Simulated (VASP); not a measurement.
# Ta3Ru (Pm-3m) in VASP: relaxation of cell and atoms with PBEsol

Aim: the relaxation of cell and atoms of Ta3Ru with PBEsol.

All numbers are computed with VASP 6.6.1; they aren't measurements. Logs are shortened: lines on timing, memory, paths and dates and some standing lists are left out, and cuts for length are marked.

## (1) The cell of the first run

The structure is cubic, space group Pm-3m (No. 221). The conventional cell has a = 4.762 Å, b = 4.762 Å, c = 4.762 Å, α = 90.00°, β = 90.00°, γ = 90.00°. Ru (site symmetry m-3m) has 6 Ta at 2.38 Å within 3.1 Å. Ta (site symmetry 4/mmm) has 2 Ru at 2.38 Å within 3.1 Å.

## (2) Relaxation of cell and atoms, PBEsol

File INCAR:

```
ALGO     = Normal         # electronic algorithm
EDIFF    = 1E-7           # SCF threshold, eV
EDIFFG   = -0.01          # ionic threshold
ENCUT    = 500            # plane-wave cutoff, eV
GGA      = PS             # functional
GGA_COMPAT= F            
IBRION   = 2              # ionic algorithm
ISIF     = 3              # what is computed and relaxed
ISMEAR   = -1             # smearing method
LASPH    = T              # aspherical terms in the spheres
LCHARG   = F              # write CHGCAR
LREAL    = F              # projectors in reciprocal space
LWAVE    = F              # write WAVECAR
NELM     = 120            # most SCF steps
NELMIN   = 4            
NSW      = 80             # ionic steps
PREC     = Accurate       # precision mode
SIGMA    = 0.05           # smearing width, eV
```

File KPOINTS:

```
k-points
0
Gamma
  5 5 5
```

File POSCAR:

```
Ta3Ru
1.0
    4.7622212881      0.0000000000      0.0000000000
    0.0000000000      4.7622212881      0.0000000000
    0.0000000000      0.0000000000      4.7622212881
Ru Ta
1 3
Direct
    0.0000000000      0.0000000000      0.0000000000
    0.5000000000      0.0000000000      0.0000000000
    0.0000000000      0.0000000000      0.5000000000
    0.0000000000      0.5000000000      0.0000000000
```

Potentials or basis: VASP PAW PBE potentials, release 64 (Ru_pv, Ta_pv).

Launch:

```sh
> cat potpaw_PBE.64/Ru_pv/POTCAR potpaw_PBE.64/Ta_pv/POTCAR > POTCAR
> mpirun -np 1 vasp_std > vasp.out
```

OUTCAR:

```text
EDIFF = 1E-7
   EDIFFG = -0.01
   ENCUT = 500
   GGA = PS
   IBRION = 2
   ISIF = 3
   ISMEAR = -1
   LASPH = T
   LREAL = F
   NELM = 120
   NELMIN = 4
   NSW = 80
   PREC = Accurate

 ion  position               nearest neighbor table
   1  0.000  0.000  0.000-   2 2.38   3 2.38   4 2.38   3 2.38   4 2.38   2 2.38
   2  0.500  0.000  0.000-   1 2.38   1 2.38   4 3.37   3 3.37   4 3.37   3 3.37   3 3.37   4 3.37
                             3 3.37   4 3.37
   3  0.000  0.000  0.500-   1 2.38   1 2.38   4 3.37   2 3.37   2 3.37   4 3.37   4 3.37   4 3.37
                             2 3.37   2 3.37
   4  0.000  0.500  0.000-   1 2.38   1 2.38   3 3.37   3 3.37   2 3.37   2 3.37   3 3.37   3 3.37
                             2 3.37   2 3.37

  LATTYP: Found a simple cubic cell.
 ALAT       =     4.7622212881

  Lattice vectors:

 A1 = (   4.7622212881,   0.0000000000,   0.0000000000)
 A2 = (   0.0000000000,   4.7622212881,   0.0000000000)
 A3 = (   0.0000000000,   0.0000000000,   4.7622212881)

Analysis of symmetry for initial positions (statically):
=====================================================================
 Subroutine PRICEL returns:
 Original cell was already a primitive cell.

 Routine SETGRP: Setting up the symmetry group for a
 simple cubic supercell.

 Subroutine GETGRP returns: Found 48 space group operations
 (whereof 48 operations were pure point group operations)
 out of a pool of 48 trial point group operations.

The static configuration has the point symmetry O_h .

Analysis of symmetry for dynamics (positions and initial velocities):
=====================================================================
 Subroutine PRICEL returns:
 Original cell was already a primitive cell.

 Routine SETGRP: Setting up the symmetry group for a
 simple cubic supercell.

 Subroutine GETGRP returns: Found 48 space group operations
 (whereof 48 operations were pure point group operations)
 out of a pool of 48 trial point group operations.

The dynamic configuration has the point symmetry O_h .

 Subroutine INISYM returns: Found 48 space group operations
 (whereof 48 operations are pure point group operations),
 and found     1 'primitive' translations

----------------------------------------------------------------------------------------

                                     Primitive cell

  volume of cell :     108.0012

  direct lattice vectors                    reciprocal lattice vectors
     4.762221288  0.000000000  0.000000000     0.209986042  0.000000000  0.000000000
     0.000000000  4.762221288  0.000000000     0.000000000  0.209986042  0.000000000
[... 67 lines left out ...]
   ICHARG =      2    charge: 1-file 2-atom 10-const
   ISPIN  =      1    spin polarized calculation?
   LNONCOLLINEAR =      F non collinear calculations
   LSORBIT =      F    spin-orbit coupling
   LASPH  =      T    aspherical Exc in radial PAW
   ENCUT  =  500.0 eV  36.75 Ry    6.06 a.u.   8.68  8.68  8.68*2*pi/ulx,y,z
   NELM   =    120;   NELMIN=  4; NELMDL= -5     # of ELM steps
   EDIFF  = 0.1E-06   stopping-criterion for ELM
   LREAL  =      F    real-space projection
   EDIFFG = -.1E-01   stopping-criterion for IOM
   NSW    =     80    number of steps for IOM
   IBRION =      2    ionic relax: 0-MD 1-quasi-New 2-CG
   NFREE  =      1    steps in history (QN), initial steepest desc. (CG)
   ISIF   =      3    stress and relaxation
   ISYM   =      2    0-nonsym 1-usesym 2-fastsym
   POTIM  = 0.5000    time-step for ionic-motion
   TEBEG  =    0.0;   TEEND  =   0.0 temperature during run
   PSTRESS=    0.0 pullay stress
   NELECT =      47.0000    total number of electrons
   NUPDOWN=      -1.0000    fix difference up-down
   EMIN   =  10.00;   EMAX   =-10.00  energy-range for DOS
   EFERMI =   0.00;   METHOD = LEGACY
   ISMEAR =    -1;   SIGMA  =   0.05  broadening in eV -4-tet -1-fermi 0-gaus
   EFERMI_NEDOS =   21; number of points for ismear=-14 and -15
   IALGO  =     38    algorithm
   IMIX   =      4    mixing-type and parameters
     AMIX     =   0.40;   BMIX     =  1.00
     AMIX_MAG =   1.60;   BMIX_MAG =  1.00
  volume/ion in A,a.u.               =      27.00       182.21
  Fermi-wavevector in a.u.,A,eV,Ry     =   1.240598  2.344391 20.940514  1.539084
  Thomas-Fermi vector in A             =   2.375032
   LORBIT       =      0    0 simple, 1 ext, 2 COOP (PROOUT), +10 PAW based schemes
   GGA     = PS    functional components
   LHFCALC =     F    Hartree Fock is set to
   AEXX    =    0.0000 exact exchange contribution
   IVDW    =     0    specifies the selected vdW correction
   LEPSILON=     F    determine dielectric tensor
   LRPA    =     F    only Hartree local field effects (RPA)
 conjugate gradient relaxation of ions
 non-spin polarized calculation
  energy-cutoff  :      500.00
  volume of cell :      108.00
 maximum number of plane-waves:      2777
 NGX is ok and might be reduce to    36
   NGX = 17   NGY = 17   NGZ = 17

--------------------------------------- Ionic step        1  -------------------------------------------

 number of electron      46.9999978 magnetization

 Free energy of the ion-electron system (eV)
  ---------------------------------------------------
  ext. energy  EPLUGINS =         0.00000000
  ---------------------------------------------------
  free energy    TOTEN  =       -39.95908203 eV

  energy without entropy =      -39.93093287  energy(sigma->0) =      -39.94500745

------------------------ aborting loop because EDIFF is reached ----------------------------------------

  FORCE on cell =-STRESS in cart. coord.  units (eV):
  Direction    XX          YY          ZZ          XY          YZ          ZX
  --------------------------------------------------------------------------------------
  -------------------------------------------------------------------------------------
  Total        0.1785168      0.1785168      0.1785168      0.0000000     -0.0000000      0.0000000
  in kB        2.6482624      2.6482624      2.6482624      0.0000000     -0.0000000      0.0000000
  external PRESSURE =       2.6482624 kB  Pullay stress =       0.0000000 kB
[... 63 lines left out ...]
--------------------------------------- Ionic step        3  -------------------------------------------

 number of electron      46.9999979 magnetization

 Free energy of the ion-electron system (eV)
  ---------------------------------------------------
  ext. energy  EPLUGINS =         0.00000000
  ---------------------------------------------------
  free energy    TOTEN  =       -39.95927990 eV

  energy without entropy =      -39.93096371  energy(sigma->0) =      -39.94512181

 E-fermi :   3.2967     XC(G=0): -10.1825

 val. band max:        3.2259245042   @ k =   0.2000   0.2000   0.0000
 cond. band min:       3.3295811474   @ k =   0.4000   0.4000   0.0000
 fundamental gap:      0.1036566432
 Fermi energy:         3.2967277011

 k-point     1 :       0.0000    0.0000    0.0000
  band No.  band energies     occupation
      1     -40.3786      2.00000
      2     -40.3786      2.00000
      3     -40.3786      2.00000
      4     -31.7957      2.00000
      5     -31.7957      2.00000
      6     -31.7957      2.00000
[... 330 lines left out ...]
  FREE ENERGIE OF THE ION-ELECTRON SYSTEM (eV)
  ---------------------------------------------------
  free  energy   TOTEN  =       -39.9592799000 eV

  energy  without entropy=      -39.9309637110  energy(sigma->0) =      -39.94512181

 reached required accuracy - stopping structural energy minimisation
```

It took 2.5 min on 1 thread of Intel Xeon 8481C, shared host; peak memory 0.22 GiB.

Results:

```
Free energy                           : -39.9593 eV
Relaxed volume                        : 27.06 Å³/atom
Relaxed cell                          : a = 4.766 Å, b = 4.766 Å, c = 4.766 Å, α = 90.00°, β = 90.00°, γ = 90.00°
Space group after relaxing (to 0.1 Å) : Pm-3m (No. 221)
Energy gained by relaxing             : 0.0 meV/atom
Ionic steps                           : 3
Pressure after relaxing               : 0.0 GPa
Band gap on the k mesh                : zero (an odd number of electrons rules out a gap without spin polarisation)
```

Step by step:
| step | energy change (eV) | largest force (eV/Å) | pressure (GPa) | volume (Å³) |
| --- | --- | --- | --- | --- |
| 1 | 0.0000 | 0.0000 | 0.26 | 108.00 |
| 2 | 0.0005 | 0.0000 | -0.50 | 108.70 |
| 3 | -0.0002 | 0.0000 | 0.00 | 108.24 |

Final structure:
```cif
data_structure
_symmetry_space_group_name_H-M 'P 1'
_symmetry_Int_Tables_number 1
_cell_length_a 4.7658
_cell_length_b 4.7658
_cell_length_c 4.7658
_cell_angle_alpha 90.000
_cell_angle_beta 90.000
_cell_angle_gamma 90.000
_cell_volume 108.24
loop_
_atom_site_label
_atom_site_type_symbol
_atom_site_fract_x
_atom_site_fract_y
_atom_site_fract_z
_atom_site_occupancy
Ru1 Ru 0.00000 0.00000 0.00000 1
Ta1 Ta 0.50000 0.00000 0.00000 1
Ta2 Ta 0.00000 0.00000 0.50000 1
Ta3 Ta 0.00000 0.50000 0.00000 1
```

Levels at points of the mesh, in eV from the Fermi level:
```
           k point  band 19  band 20  band 21  band 22  band 23  band 24  band 25  band 26  band 27  band 28
(0.00, 0.00, 0.00)    -2.70    -1.64    -1.64     1.13     1.13     1.13     1.70     1.70     1.70     2.97
```

Caveat: the PAW data sets were made with another functional, which shifts forces and pressure a little; spin-orbit coupling is left out, which moves the levels of the heavy elements.

The gap in the log of VASP goes by the Fermi energy; the results here count the filled bands.